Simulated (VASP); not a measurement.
# YIn (F-43m) in VASP: further runs

The runs below take YIn through relaxation of cell and atoms, with r2SCAN.

Everything below comes from runs of VASP 6.6.1. Logs are shortened: lines on timing, memory, paths and dates and some standing lists are left out, and cuts for length are marked.

**1. The cell of the first run**

It takes space group F-43m (No. 216, cubic). The conventional cell has a = 6.360 Å, b = 6.360 Å, c = 6.360 Å, α = 90.00°, β = 90.00°, γ = 90.00°. Y (site symmetry -43m) has 4 In at 2.75 Å within 3.6 Å. In (site symmetry -43m) has 4 Y at 2.75 Å within 3.6 Å.

**2. Relaxation of cell and atoms, r2SCAN, target pressure 10 GPa, at which the enthalpy is minimised**

POSCAR

```
YIn
1.0
    0.0000000000      3.1800000000      3.1800000000
    3.1800000000      0.0000000000      3.1800000000
    3.1800000000      3.1800000000      0.0000000000
Y In
1 1
Direct
    0.0000000000      0.0000000000      0.0000000000
    0.2500000000      0.2500000000      0.2500000000
```

INCAR.step1

```
PREC     = Accurate       # precision mode
ENCUT    = 550            # plane-wave cutoff, eV
ISMEAR   = -1             # smearing method
SIGMA    = 0.1            # smearing width, eV
LREAL    = False          # projectors in reciprocal space
LASPH    = True           # aspherical terms in the spheres
NELM     = 120            # most SCF steps
GGA      = PE             # functional
ALGO     = Normal         # electronic algorithm
EDIFF    = 1E-5           # SCF threshold, eV
LWAVE    = True           # write WAVECAR
LCHARG   = False          # write CHGCAR
GGA_COMPAT= False        
IBRION   = 2              # ionic algorithm
ISIF     = 3              # what is computed and relaxed
EDIFFG   = -0.005         # ionic threshold
NELMIN   = 4            
NSW      = 100            # ionic steps
```

INCAR.step2

```
PREC     = Accurate       # precision mode
ENCUT    = 550            # plane-wave cutoff, eV
EDIFF    = 1E-7           # SCF threshold, eV
ISMEAR   = -1             # smearing method
SIGMA    = 0.1            # smearing width, eV
LREAL    = False          # projectors in reciprocal space
LASPH    = True           # aspherical terms in the spheres
NELM     = 120            # most SCF steps
ALGO     = Normal         # electronic algorithm
ISIF     = 3              # what is computed and relaxed
LWAVE    = False          # write WAVECAR
LCHARG   = False          # write CHGCAR
METAGGA  = R2SCAN         # meta-GGA
LMIXTAU  = True         
IBRION   = 2              # ionic algorithm
NSW      = 80             # ionic steps
EDIFFG   = -0.03          # ionic threshold
PSTRESS  = 100.0        
ISTART   = 1            
GGA_COMPAT= False        
NELMIN   = 4
```

KPOINTS

```
regular mesh
0
Gamma
  6 6 6
```

Potentials or basis: VASP PAW PBE potentials, release 64 (Y_sv, In_d).

Run with:

```sh
$ cat potpaw_PBE.64/Y_sv/POTCAR potpaw_PBE.64/In_d/POTCAR > POTCAR
$ cp INCAR.step1 INCAR
$ mpirun -np 1 vasp_std > vasp.out
$ cp INCAR.step2 INCAR
$ mpirun -np 1 vasp_std > vasp.out
```

OUTCAR:

```text
PREC = Accurate
   ENCUT = 550
   EDIFF = 1E-7
   ISMEAR = -1
   LREAL = False
   LASPH = True
   NELM = 120
   ISIF = 3
   METAGGA = R2SCAN
   IBRION = 2
   NSW = 80
   EDIFFG = -0.03
   PSTRESS = 100.0
   ISTART = 1
   NELMIN = 4

 ion  position               nearest neighbor table
   1  0.000  0.000  0.000-   2 2.75   2 2.75   2 2.75   2 2.75
   2  0.250  0.250  0.250-   1 2.75   1 2.75   1 2.75   1 2.75

  LATTYP: Found a face centered cubic cell.
 ALAT       =     6.3600000000

  Lattice vectors:

 A1 = (   0.0000000000,   3.1800000000,   3.1800000000)
 A2 = (   3.1800000000,   0.0000000000,   3.1800000000)
 A3 = (   3.1800000000,   3.1800000000,   0.0000000000)

Analysis of symmetry for initial positions (statically):
=====================================================================
 Subroutine PRICEL returns:
 Original cell was already a primitive cell.

 Routine SETGRP: Setting up the symmetry group for a
 face centered cubic supercell.

 Subroutine GETGRP returns: Found 24 space group operations
 (whereof 24 operations were pure point group operations)
 out of a pool of 48 trial point group operations.

The static configuration has the point symmetry T_d .

Analysis of symmetry for dynamics (positions and initial velocities):
=====================================================================
 Subroutine PRICEL returns:
 Original cell was already a primitive cell.

 Routine SETGRP: Setting up the symmetry group for a
 face centered cubic supercell.

 Subroutine GETGRP returns: Found 24 space group operations
 (whereof 24 operations were pure point group operations)
 out of a pool of 48 trial point group operations.

The dynamic configuration has the point symmetry T_d .

 Subroutine INISYM returns: Found 24 space group operations
 (whereof 24 operations are pure point group operations),
 and found     1 'primitive' translations

----------------------------------------------------------------------------------------

                                     Primitive cell

  volume of cell :      64.3149

  direct lattice vectors                    reciprocal lattice vectors
     0.000000000  3.180000000  3.180000000    -0.157232704  0.157232704  0.157232704
     3.180000000  0.000000000  3.180000000     0.157232704 -0.157232704  0.157232704
     3.180000000  3.180000000  0.000000000     0.157232704  0.157232704 -0.157232704

  length of vectors
     4.497199128  4.497199128  4.497199128     0.272335033  0.272335033  0.272335033

  position of ions in fractional coordinates (direct lattice)
     0.000000000  0.000000000  0.000000000
     0.250000000  0.250000000  0.250000000

  ion indices of the primitive-cell ions
   primitive index   ion index
                 1           1
                 2           2

----------------------------------------------------------------------------------------

 KPOINTS: regular mesh

Automatic generation of k-mesh.
 Grid dimensions read from file:
 generate k-points for:    6    6    6

 Generating k-lattice:

  Cartesian coordinates                     Fractional coordinates (reciprocal lattice)
    -0.026205451  0.026205451  0.026205451     0.166666667  0.000000000  0.000000000
     0.026205451 -0.026205451  0.026205451     0.000000000  0.166666667  0.000000000
     0.026205451  0.026205451 -0.026205451     0.000000000  0.000000000  0.166666667

  Length of vectors
     0.045389172  0.045389172  0.045389172

  Shift w.r.t. Gamma in fractional coordinates (k-lattice)
     0.000000000  0.000000000  0.000000000

 Subroutine IBZKPT returns following result:
 ===========================================

 Found     16 irreducible k-points:

 Following reciprocal coordinates:
            Coordinates               Weight
  0.000000  0.000000  0.000000      1.000000
  0.166667  0.000000  0.000000      8.000000
  0.333333  0.000000  0.000000      8.000000
  0.500000  0.000000  0.000000      4.000000
  0.166667  0.166667  0.000000      6.000000
  0.333333  0.166667  0.000000     24.000000
[... 8 lines left out ...]
[... 30 lines left out ...]
   PSTRESS=  100.0 pullay stress
   NELECT =      24.0000    total number of electrons
   NUPDOWN=      -1.0000    fix difference up-down
   EMIN   =  10.00;   EMAX   =-10.00  energy-range for DOS
   EFERMI =   0.00;   METHOD = LEGACY
   ISMEAR =    -1;   SIGMA  =   0.10  broadening in eV -4-tet -1-fermi 0-gaus
   EFERMI_NEDOS =   21; number of points for ismear=-14 and -15
   IALGO  =     38    algorithm
   IMIX   =      4    mixing-type and parameters
     AMIX     =   0.40;   BMIX     =  1.00
     AMIX_MAG =   1.60;   BMIX_MAG =  1.00
  volume/ion in A,a.u.               =      32.16       217.01
  Fermi-wavevector in a.u.,A,eV,Ry     =   1.178623  2.227274 18.900552  1.389151
  Thomas-Fermi vector in A             =   2.314948
   LORBIT       =      0    0 simple, 1 ext, 2 COOP (PROOUT), +10 PAW based schemes
   METAGGA = R2SCAN    functional components
   LHFCALC =     F    Hartree Fock is set to
   AEXX    =    0.0000 exact exchange contribution
   IVDW    =     0    specifies the selected vdW correction
   LEPSILON=     F    determine dielectric tensor
   LRPA    =     F    only Hartree local field effects (RPA)
 conjugate gradient relaxation of ions
 non-spin polarized calculation
  energy-cutoff  :      550.00
  volume of cell :       64.31
 maximum number of plane-waves:      1896
 NGX is ok and might be reduce to    36
   NGX = 17   NGY = 17   NGZ = 17

--------------------------------------- Ionic step        1  -------------------------------------------

 number of electron      24.0000006 magnetization

 Free energy of the ion-electron system (eV)
  ---------------------------------------------------
  ext. energy  EPLUGINS =         0.00000000
  ---------------------------------------------------
  free energy    TOTEN  =       -41.06037497 eV

  energy without entropy =      -40.94966588  energy(sigma->0) =      -41.00502043

 E-fermi :   3.8965     XC(G=0):  -9.7612

 val. band max:        3.8926178302   @ k =   0.5000   0.0000   0.0000
 cond. band min:       3.9300046372   @ k =   0.5000   0.3333   0.0000
 fundamental gap:      0.0373868071
 Fermi energy:         3.8964521740

 k-point     1 :       0.0000    0.0000    0.0000
  band No.  band energies     occupation
      1     -40.3326      2.00000
      2     -19.7779      2.00000
      3     -19.7779      2.00000
      4     -19.7779      2.00000
      5     -11.1201      2.00000
      6     -11.1201      2.00000
[... 8 lines left out ...]
     15       6.5801      0.00000
     16       9.1473      0.00000
[... 350 lines left out ...]
  FREE ENERGIE OF THE ION-ELECTRON SYSTEM (eV)
  ---------------------------------------------------
  free  energy   TOTEN  =       -41.3718276537 eV

  energy  without entropy=      -41.2552374848  energy(sigma->0) =      -41.31353257

  enthalpy is  TOTEN    =       -37.0507106844 eV   P V=        4.3211169693

--------------------------------------- Ionic step        3  -------------------------------------------

 number of electron      23.9999996 magnetization

 Free energy of the ion-electron system (eV)
  ---------------------------------------------------
  ext. energy  EPLUGINS =         0.00000000
  ---------------------------------------------------
  free energy    TOTEN  =       -41.24021531 eV

  energy without entropy =      -41.12650156  energy(sigma->0) =      -41.18335843

 E-fermi :   3.6322     XC(G=0):  -9.5801

 val. band max:        3.6320602290   @ k =  -0.1667   0.1667   0.0000
 cond. band min:       3.6373783512   @ k =   0.5000   0.0000   0.0000
 fundamental gap:      0.0053181223
 Fermi energy:         3.6322052671

 k-point     1 :       0.0000    0.0000    0.0000
  band No.  band energies     occupation
      1     -40.6947      2.00000
      2     -20.1159      2.00000
      3     -20.1159      2.00000
      4     -20.1159      2.00000
      5     -11.3081      2.00000
      6     -11.3081      2.00000
[... 8 lines left out ...]
     15       6.2460      0.00000
     16       8.7163      0.00000
[... 305 lines left out ...]
 POSITION                                       TOTAL-FORCE (eV/Angst)
 -----------------------------------------------------------------------------------
      0.00000      0.00000      0.00000        -0.000000     -0.000000     -0.000000
      1.61085      1.61085      1.61085         0.000000      0.000000      0.000000
 -----------------------------------------------------------------------------------
    total drift:                               -0.000000     -0.000000     -0.000000

  FREE ENERGIE OF THE ION-ELECTRON SYSTEM (eV)
  ---------------------------------------------------
  free  energy   TOTEN  =       -41.2402153072 eV

  energy  without entropy=      -41.1265015601  energy(sigma->0) =      -41.18335843

  enthalpy is  TOTEN    =       -37.0660150217 eV   P V=        4.1742002855

 reached required accuracy - stopping structural energy minimisation
```

Wall time 3.1 min (1 thread of Intel Xeon 6975P-C (Granite Rapids), shared host); peak memory 0.26 GiB.

What came out:

```yaml
Free_energy: -41.2402 eV
Relaxed_volume: 33.44 Å³/atom
Relaxed_cell: a = 4.556 Å, b = 4.556 Å, c = 4.556 Å, α = 60.00°, β = 60.00°, γ = 60.00°
Space_group_after_relaxing_to_0.1_Å: F-43m (No. 216)
Energy_change_on_relaxing_the_run_minimises_the_enthalpy: -89.9 meV/atom
Ionic_steps: 3
Pressure_after_relaxing: 10.0 GPa
Band_gap_on_the_k_mesh: zero (bands 12 and 13 overlap by 1.01 eV)
```

The path:
```tsv
step	energy change (eV)	largest force (eV/Å)	pressure (GPa)	volume (Å³)
1	0.0000	0.0000	12.57	64.31
2	-0.3115	0.0000	7.98	69.23
3	-0.1798	0.0000	10.01	66.88
```

Final structure:
```
CELL_PARAMETERS angstrom
0.00000 3.22170 3.22170
3.22170 0.00000 3.22170
3.22170 3.22170 0.00000
ATOMIC_POSITIONS crystal
Y 0.00000 0.00000 0.00000
In 0.25000 0.25000 0.25000
```

Levels at points of the mesh, in eV from the Fermi level:
```
           k point  band 10  band 11  band 12  band 13  band 14  band 15
(0.00, 0.00, 0.00)    -7.08    -0.34    -0.34    -0.34     2.61     2.61
(0.50, 0.00, 0.00)    -5.60    -2.00     0.01     0.01     2.99     2.99
(0.50, 0.50, 0.00)    -5.03    -2.27     0.67     0.99     0.99     3.14
```

Caveat: the cell is relaxed towards a set pressure, so the run minimises the enthalpy, not the energy; the PAW data sets were made with another functional, which shifts forces and pressure a little; spin-orbit coupling is left out, which moves the levels of the heavy elements.

**3. Relaxation of cell and atoms, r2SCAN, target pressure 20 GPa, at which the enthalpy is minimised**

POSCAR is that of step 2.

INCAR.step1

```
SYSTEM = YIn
PREC = Accurate
ENCUT = 550
ISMEAR = -1
SIGMA = 0.1
LREAL = .False.
LASPH = .True.
NELM = 120
GGA = PE
ALGO = Normal
EDIFF = 1E-5
LWAVE = .True.
LCHARG = .False.
GGA_COMPAT = .False.
IBRION = 2
ISIF = 3
EDIFFG = -0.005
NELMIN = 4
NSW = 100
```

INCAR.step2

```
SYSTEM = YIn
PREC = Accurate
ENCUT = 550
EDIFF = 1E-7
ISMEAR = -1
SIGMA = 0.1
LREAL = .False.
LASPH = .True.
NELM = 120
ALGO = Normal
ISIF = 3
LWAVE = .False.
LCHARG = .False.
METAGGA = R2SCAN
LMIXTAU = .True.
IBRION = 2
NSW = 80
EDIFFG = -0.03
PSTRESS = 200.0
ISTART = 1
GGA_COMPAT = .False.
NELMIN = 4
```

KPOINTS

```
regular mesh
0
Gamma
  6 6 6
  0 0 0
```

Potentials or basis: VASP PAW PBE potentials, release 64 (Y_sv, In_d).

Run with:

```sh
$ cat potpaw_PBE.64/Y_sv/POTCAR potpaw_PBE.64/In_d/POTCAR > POTCAR
$ cp INCAR.step1 INCAR
$ mpirun -np 1 vasp_std > vasp.out
$ cp INCAR.step2 INCAR
$ mpirun -np 1 vasp_std > vasp.out
```

Wall time 4.5 min (1 thread of Intel Xeon 6975P-C (Granite Rapids), shared host); peak memory 0.26 GiB.

The run converged. Its results:

```
Free energy                                                : -40.5018 eV
Relaxed volume                                             : 29.37 Å³/atom
Relaxed cell                                               : a = 4.363 Å, b = 4.363 Å, c = 4.363 Å, α = 60.00°, β = 60.00°, γ = 60.00°
Space group after relaxing (to 0.1 Å)                      : F-43m (No. 216)
Energy change on relaxing (the run minimises the enthalpy) : +279.3 meV/atom
Ionic steps                                                : 4
Pressure after relaxing                                    : 20.0 GPa
Band gap on the k mesh                                     : zero (bands 12 and 13 overlap by 1.00 eV)
```

The path:
```
step  energy change (eV)  largest force (eV/Å)  pressure (GPa)  volume (Å³)
   1              0.0000                0.0000           12.57        64.31
   2              1.7947                0.0000           35.51        51.40
   3              0.5382                0.0000           19.71        58.90
   4              0.5586                0.0000           19.97        58.73
```

Final structure:
```
Y In
1.0
     0.00000    3.08519    3.08519
     3.08519    0.00000    3.08519
     3.08519    3.08519    0.00000
Y In
1 1
Direct
  0.00000 0.00000 0.00000
  0.25000 0.25000 0.25000
```

Levels at points of the mesh, in eV from the Fermi level:
```
           k point  band 8  band 9  band 10  band 11  band 12  band 13  band 14  band 15  band 16
(0.00, 0.00, 0.00)  -15.15  -15.15    -7.47    -0.42    -0.42    -0.42     2.85     2.85     5.64
(0.50, 0.00, 0.00)  -15.17  -15.17    -5.72    -2.14    -0.03    -0.03     3.29     3.29     3.49
(0.50, 0.50, 0.00)  -15.21  -15.18    -5.01    -2.56     0.59     1.29     1.29     3.38     3.85
```

Caveat: the cell is relaxed towards a set pressure, so the run minimises the enthalpy, not the energy; the PAW data sets were made with another functional, which shifts forces and pressure a little; spin-orbit coupling is left out, which moves the levels of the heavy elements.

**4. Relaxation of cell and atoms, r2SCAN, target pressure 30 GPa, at which the enthalpy is minimised**

POSCAR is that of step 3.

INCAR.step1

```
SYSTEM = YIn
PREC     = Accurate       ! precision mode
ENCUT    = 550            ! plane-wave cutoff, eV
ISMEAR   = -1             ! smearing method
SIGMA    = 0.1            ! smearing width, eV
LREAL    = .FALSE.        ! projectors in reciprocal space
LASPH    = .TRUE.         ! aspherical terms in the spheres
NELM     = 120            ! most SCF steps
GGA      = PE             ! functional
ALGO     = Normal         ! electronic algorithm
EDIFF    = 1E-5           ! SCF threshold, eV
LWAVE    = .TRUE.         ! write WAVECAR
LCHARG   = .FALSE.        ! write CHGCAR
GGA_COMPAT= .FALSE.      
IBRION   = 2              ! ionic algorithm
ISIF     = 3              ! what is computed and relaxed
EDIFFG   = -0.005         ! ionic threshold
NELMIN   = 4            
NSW      = 100            ! ionic steps
```

INCAR.step2

```
SYSTEM = YIn
PREC     = Accurate       ! precision mode
ENCUT    = 550            ! plane-wave cutoff, eV
EDIFF    = 1E-7           ! SCF threshold, eV
ISMEAR   = -1             ! smearing method
SIGMA    = 0.1            ! smearing width, eV
LREAL    = .FALSE.        ! projectors in reciprocal space
LASPH    = .TRUE.         ! aspherical terms in the spheres
NELM     = 120            ! most SCF steps
ALGO     = Normal         ! electronic algorithm
ISIF     = 3              ! what is computed and relaxed
LWAVE    = .FALSE.        ! write WAVECAR
LCHARG   = .FALSE.        ! write CHGCAR
METAGGA  = R2SCAN         ! meta-GGA
LMIXTAU  = .TRUE.       
IBRION   = 2              ! ionic algorithm
NSW      = 80             ! ionic steps
EDIFFG   = -0.03          ! ionic threshold
PSTRESS  = 300.0        
ISTART   = 1            
GGA_COMPAT= .FALSE.      
NELMIN   = 4
```

KPOINTS

```
regular mesh
0
G
  6 6 6
  0 0 0
```

Run with:

```sh
$ cat potpaw_PBE.64/Y_sv/POTCAR potpaw_PBE.64/In_d/POTCAR > POTCAR
$ cp INCAR.step1 INCAR
$ mpirun -np 1 vasp_std > vasp.out
$ cp INCAR.step2 INCAR
$ mpirun -np 1 vasp_std > vasp.out
```

It took 6 min on 1 thread of Intel Xeon 6975P-C (Granite Rapids), shared host; peak memory 0.27 GiB.

Results (log left out):

| Quantity | Value |
| --- | --- |
| Free energy | -39.7064 eV |
| Relaxed volume | 26.78 Å³/atom |
| Relaxed cell | a = 4.231 Å, b = 4.231 Å, c = 4.231 Å, α = 60.00°, β = 60.00°, γ = 60.00° |
| Space group after relaxing (to 0.1 Å) | F-43m (No. 216) |
| Energy change on relaxing (the run minimises the enthalpy) | +677.0 meV/atom |
| Ionic steps | 5 |
| Pressure after relaxing | 30.0 GPa |
| Band gap on the k mesh | zero (bands 12 and 13 overlap by 1.15 eV) |

The path:
```csv
step,energy change (eV),largest force (eV/Å),pressure (GPa),volume (Å³)
1,0.0000,0.0000,12.57,64.31
2,7.9047,0.0000,117.83,36.93
3,1.1469,0.0000,27.41,54.72
4,1.2953,0.0000,29.27,53.88
5,1.3540,0.0000,30.00,53.57
```

Final structure:
```yaml
crystal:
  lattice:
    - [0.00000, 2.99193, 2.99193]
    - [2.99193, 0.00000, 2.99193]
    - [2.99193, 2.99193, 0.00000]
  atoms:
    - { symbol: Y, position: [0.00000, 0.00000, 0.00000] }
    - { symbol: In, position: [0.25000, 0.25000, 0.25000] }
```

Levels at points of the mesh, in eV from the Fermi level:
| k point | band 9 | band 10 | band 11 | band 12 | band 13 | band 14 | band 15 | band 16 |
| --- | --- | --- | --- | --- | --- | --- | --- | --- |
| (0.00, 0.00, 0.00) | -15.32 | -7.74 | -0.48 | -0.48 | -0.48 | 3.02 | 3.02 | 6.04 |
| (0.50, 0.00, 0.00) | -15.37 | -5.78 | -2.24 | -0.06 | -0.06 | 3.51 | 3.51 | 3.85 |
| (0.50, 0.50, 0.00) | -15.41 | -4.96 | -2.80 | 0.51 | 1.55 | 1.55 | 3.53 | 4.10 |

Caveat: the cell is relaxed towards a set pressure, so the run minimises the enthalpy, not the energy; the volume moved by over 15 % at a fixed basis, so the end points are rough; the PAW data sets were made with another functional, which shifts forces and pressure a little; spin-orbit coupling is left out, which moves the levels of the heavy elements.

**5. The runs side by side**

| cell | gap on the mesh (eV) | pressure (GPa) |
| --- | --- | --- |
| relaxed to 10 GPa | none | 10.0 |
| relaxed to 20 GPa | none | 20.0 |
| relaxed to 30 GPa | none | 30.0 |

Alike in all rows: task relaxation of cell and atoms; level r2SCAN; potentials or basis VASP PAW PBE potentials, release 64 (Y_sv, In_d); no spin polarisation; k mesh 6 × 6 × 6; cutoff (eV) 550; smearing fermi-dirac 0.1 eV.

Caveats: the cell is relaxed towards a set pressure, so the run minimises the enthalpy, not the energy; the PAW data sets were made with another functional, which shifts forces and pressure a little; spin-orbit coupling is left out, which moves the levels of the heavy elements; the volume moved by over 15 % at a fixed basis, so the end points are rough (at least some runs).

Absolute energies hang on the potentials; compare differences alone.

The gap in the log of VASP goes by the Fermi energy; the results here count the filled bands.